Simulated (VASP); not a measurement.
A cell of ZnO (wurtzite) near equilibrium:

```
CELL_PARAMETERS angstrom
      1.64309    -2.84591     0.00000
      1.64309     2.84591     0.00000
      0.00000     0.00000     5.30697
ATOMIC_POSITIONS crystal
  Zn 0.66667 0.33333 0.50144
  Zn 0.33333 0.66667 0.00144
  O  0.66667 0.33333 0.88056
  O  0.33333 0.66667 0.38056
```

Method: PBE GGA, VASP's PBE PAW potentials (set 64) (plane waves; VASP).

| run | ΔE (meV/atom) | σxx | σyy | σzz | largest shear component, with its sign (GPa) |
|---|---|---|---|---|---|
| as it is | 0.0 | -0.06 | -0.06 | -0.19 | 0.00 |
| after one change | 4.9 | -2.11 | -4.33 | -4.65 | 0.00 |
Stress is in GPa, positive when the cell is compressed. The ions keep their fractional coordinates under strain unless an option says that they are relaxed.

**Question.** Name the change that produced these shifts.
A) biaxial strain of +2.0 % in the xy plane
B) biaxial strain of +1.5 % in the yz plane
C) uniaxial strain of +0.5 % along x
D) shear strain γ_xy = +3.0 % with the ions relaxed

**Answer.** B, biaxial strain of +1.5 % in the yz plane

The compound is ZnO in the wurtzite structure.
